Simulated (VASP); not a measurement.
Level of theory: PBE GGA with D3 dispersion (zero damping), VASP's PBE PAW potentials (set 64) (plane waves; VASP). For the first row: Run with 520 eV cut-off, 9×9×6 Γ-centred mesh, first-order Methfessel-Paxton smearing of 0.10 eV, potentials Ni Sb.

| system | energy (eV/atom) |
|---|---|
| NiSb (NiAs type) | -5.4431 |
| Ni (fcc) | -5.8742 |
| Sb (a7) | -4.4049 |

The references are the elements' solids at the same level; no temperature or zero-point terms are added.  Spin-orbit coupling is left out.

What is the formation energy per atom of NiSb?

The references average (2×(-5.8742) + 2×(-4.4049))/4 = -5.1395 eV, so the formation energy is -5.4431 − (-5.1395) = -0.304 eV/atom.
